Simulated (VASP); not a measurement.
Computed with LDA (Ceperley-Alder, Perdew-Zunger), VASP's LDA PAW potentials (set 64) (plane waves; VASP 6.6.1).

A VASP calculation is set up with these files.

**INCAR**
```
NSW  =  60   # most ionic steps
EDIFFG  =  -0.02   # ionic stop
PREC  =  Accurate
LMAXMIX  =  4   # l cut-off of mixed one-centre charges
LCHARG  =  F
ISIF  =  3
LWAVE  =  F
SYSTEM  =  Mg2Ge
LASPH  =  T   # aspherical one-centre terms
ENCUT  =  400   # plane-wave cut-off (eV)
ISMEAR  =  1   # Methfessel-Paxton
ALGO  =  Normal
SIGMA  =  0.1   # width (eV)
LREAL  =  F
EDIFF  =  1E-6
IBRION  =  2   # conjugate gradients
NELM  =  100   # most electronic steps
```

KPOINTS:
```
K-points
0
Gamma
  8 8 8
```

POSCAR:
```
Mg2Ge
1
    0.0000000000     3.1275678334     3.1275678334
    3.1275678334     0.0000000000     3.1275678334
    3.1275678334     3.1275678334    -0.0000000000
Mg Ge
2 1
Direct
  0.2500000000   0.2500000000   0.2500000000
  0.7500000000   0.7500000000   0.7500000000
  0.0000000000   1.0000000000   0.0000000000
```

POTCAR, in this order: Mg Ge_d (LDA.64 set). Program: vasp_std.

Output

OSZICAR:
```
       N       E                     dE             d eps       ncg     rms          rms(c)
DAV:   1     0.733811163594E+02    0.73381E+02   -0.79611E+03   769   0.195E+03
DAV:   2    -0.135248681529E+01   -0.74734E+02   -0.72546E+02   779   0.385E+02
DAV:   3    -0.102297463507E+02   -0.88773E+01   -0.87628E+01   929   0.946E+01
DAV:   4    -0.104632615887E+02   -0.23352E+00   -0.23343E+00   874   0.163E+01
DAV:   5    -0.104681738191E+02   -0.49122E-02   -0.49122E-02   914   0.251E+00    0.348E+00
DAV:   6    -0.999458365872E+01    0.47359E+00   -0.65643E-01   934   0.449E+00    0.178E+00
DAV:   7    -0.989296378491E+01    0.10162E+00   -0.29888E-01   929   0.371E+00    0.534E-01
DAV:   8    -0.988989790581E+01    0.30659E-02   -0.15905E-02   914   0.217E+00    0.117E-01
DAV:   9    -0.988955780250E+01    0.34010E-03   -0.12236E-03   924   0.682E-01    0.245E-02
DAV:  10    -0.988954906774E+01    0.87348E-05   -0.69194E-05   884   0.753E-02    0.721E-03
DAV:  11    -0.988955022267E+01   -0.11549E-05   -0.62754E-06   909   0.322E-02    0.360E-03
DAV:  12    -0.988954975825E+01    0.46441E-06   -0.15624E-06   538   0.142E-02
   1 F= -.98895498E+01 E0= -.98896211E+01  d E =-.988955E+01
       N       E                     dE             d eps       ncg     rms          rms(c)
DAV:   1    -0.989674154798E+01   -0.71913E-02   -0.91914E-02   944   0.572E+00    0.461E-01
DAV:   2    -0.989149983682E+01    0.52417E-02   -0.88937E-03   904   0.165E+00    0.231E-01
DAV:   3    -0.989010333972E+01    0.13965E-02   -0.17453E-03   919   0.657E-01    0.707E-02
DAV:   4    -0.988994638209E+01    0.15696E-03   -0.12030E-04   894   0.173E-01    0.263E-02
DAV:   5    -0.988994117401E+01    0.52081E-05   -0.41865E-06   794   0.238E-02    0.881E-03
DAV:   6    -0.988994116342E+01    0.10598E-07   -0.44924E-07   407   0.123E-02
   2 F= -.98899412E+01 E0= -.98900106E+01  d E =-.391405E-03
```

OUTCAR:
```
------------------------ aborting loop because EDIFF is reached ----------------------------------------
  FORCE on cell =-STRESS in cart. coord.  units (eV):
  Direction    XX          YY          ZZ          XY          YZ          ZX
  --------------------------------------------------------------------------------------
  Total        0.0026376      0.0026376      0.0026376      0.0000000      0.0000000     -0.0000000
  in kB        0.0686310      0.0686310      0.0686310      0.0000000      0.0000000     -0.0000000
  external PRESSURE =       0.0686310 kB  Pullay stress =       0.0000000 kB
  volume of cell :       61.57
      direct lattice vectors                 reciprocal lattice vectors
     0.000000000  3.134178509  3.134178509    -0.159531437  0.159531437  0.159531437
     3.134178509 -0.000000000  3.134178509     0.159531437 -0.159531437  0.159531437
     3.134178509  3.134178509 -0.000000000     0.159531437  0.159531437 -0.159531437
  FREE ENERGIE OF THE ION-ELECTRON SYSTEM (eV)
  ---------------------------------------------------
  free  energy   TOTEN  =        -9.8899411634 eV

  energy  without entropy=       -9.8901494561  energy(sigma->0) =       -9.89001059

 reached required accuracy - stopping structural energy minimisation
```
(Selected blocks of OUTCAR.)

### CONTCAR
```
Mg2Ge
   1.00000000000000
     0.0000000000000000    3.1341785090533230    3.1341785090533230
     3.1341785090533230   -0.0000000000000000    3.1341785090533230
     3.1341785090533230    3.1341785090533230   -0.0000000000000000
  Mg              Ge
     2     1
Direct
     0.2500000000000000    0.2500000000000000    0.2500000000000000
     0.7500000000000000    0.7500000000000000    0.7500000000000000
     0.0000000000000000    0.0000000000000000    1.0000000000000000
```

The compound is Mg2Ge in the antifluorite structure. This run relaxes it. Symmetry was kept, so distortions that lower it aren't found. The start is the result of an earlier pass.
